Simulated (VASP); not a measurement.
# VASP inputs for TlSnF3 (strained cubic perovskite)

INCAR

```
PREC = Accurate
SIGMA = 0.02
LWAVE = .FALSE.
LREAL = .FALSE.
NBANDS = 32
NELM = 120
LELF = .TRUE.
ISMEAR = -1
ISIF = 2
NSW = 0
LCHARG = .TRUE.
LASPH = .TRUE.
IBRION = -1
ENCUT = 520
EDIFF = 1E-7
GGA = PE
```

KPOINTS

```
KPOINTS created by Atomic Simulation Environment
0
Gamma
6 6 6
0 0 0
```

KPOINTS_OPT

```
special points
5
Reciprocal
0.0000000000 0.0000000000 0.0000000000 1
0.0000000000 0.5000000000 0.0000000000 1
0.5000000000 0.5000000000 0.0000000000 1
0.5000000000 0.5000000000 0.5000000000 1
0.5000000000 0.5000000000 0.3500000000 1
```

POSCAR

```
Tl Sn F
 1.0000000000000000
     4.6280293924000002    0.0000000000000000    0.0000000000000000
     0.0000000000000000    4.6280293924000002    0.0000000000000000
     0.0000000000000000    0.0000000000000000    4.6280293924000002
 Tl  Sn  F
   1   1   3
Cartesian
  0.0000000000000000  0.0000000000000000  0.0000000000000000
  2.3140146961999997  2.3140146961999997  2.3140146961999997
  2.3140146961999997  2.3140146961999997  0.0000000000000000
  2.3140146961999997  0.0000000000000000  2.3140146961999997
  0.0000000000000000  2.3140146961999997  2.3140146961999997
```

VASP ran with the recommended PBE PAW datasets (48 valence electrons in the cell).

Problem. Estimate the main results of this run.

Solution. gap between bands v and c 0.36 eV; least direct gap 1.56 eV; pressure 3.1 GPa.

Band v is the last that the valence electrons fill when counted band by band, and c is the next. Levels in eV from the top of v:

| point | v−1 | v | c | c+1 |
| --- | --- | --- | --- | --- |
| Γ | -5.58 | -4.91 | 2.69 | 2.69 |
| X | -4.77 | -2.80 | 0.85 | 2.67 |
| M | -4.85 | -1.24 | 0.36 | 0.36 |
| R | -5.24 | 0.00 | 1.79 | 1.79 |

Timing: the PBE single point behind this (5 atoms in its input) needed 66 s (wall time) on one MPI rank of Intel Xeon Platinum 8488C. Launch command: `mpirun -np 1 vasp_std`. The host was shared with other jobs.
